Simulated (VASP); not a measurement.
Input:

Space group Pm-3m (No. 221); a = 3.982 Å, b = 3.982 Å, c = 3.982 Å, α = 90.00°, β = 90.00°, γ = 90.00°

| atom | site | symmetry | x | y | z |
|---|---|---|---|---|---|
| Tl | 1a | m-3m | 0.0000 | 0.0000 | 0.0000 |
| Br | 1b | m-3m | 0.5000 | 0.5000 | 0.5000 |

Calculation: SCAN meta-GGA, VASP's PBE PAW potentials (set 64) (plane waves; VASP). Run with 520 eV cut-off, 7×7×7 Γ-centred mesh, Gaussian smearing of 0.050 eV, potentials Tl_d Br.

**Question.** Give the energy at these volumes per atom, relative to the lowest: 29.60, 30.54, 31.49, 32.43, 33.37 Å³.

**Answer.** 11.3, 2.8, 0.0, 1.8, 7.5 meV/atom. A third-order Birch-Murnaghan fit gives B0 = 25.8 GPa and B0′ = 5.5.

The compound is TlBr in the CsCl type structure. It was relaxed first.
